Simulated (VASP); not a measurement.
Data:

```
Mg
1.0
    1.39255    -2.41197     0.00000
    1.39255     2.41197     0.00000
    0.00000     0.00000     4.46139
Mg
2
Direct
  0.33333   0.66667   0.25000
  0.66667   0.33333   0.75000
```

All values below come from LDA (Ceperley-Alder, Perdew-Zunger), VASP's LDA PAW potentials (set 64) (plane waves; VASP 6.6.1). Run with 500 eV cut-off, 15×15×8 Γ-centred mesh, first-order Methfessel-Paxton smearing of 0.10 eV, potentials Mg.

The starting cell is already compressed, to a pressure of about 30 GPa. Energy and stress use the plane-wave basis of the starting cell.

Task: The ions, cell shape and volume at an external pressure of 45.0 GPa are relaxed. What does this cell relax into?

Result: 
```
Mg
1.0
    1.35000    -2.33827     0.00000
    1.35000     2.33827     0.00000
    0.00000     0.00000     4.33170
Mg
2
Cartesian
  1.35000   0.77942   1.08293
  1.35000  -0.77942   3.24878
```
Space group P6_3/mmc (194), at a tolerance of 0.03 Å.

Task: How do energy and volume change from the first to the last step?

Result: The energy (σ→0) changes by +302.4 meV/atom and the volume by -8.8 %, in 7 ionic steps.

The compound is Mg in the hcp structure. This run relaxes it under an external pressure of 45 GPa. Symmetry was kept, so distortions that lower it aren't found.
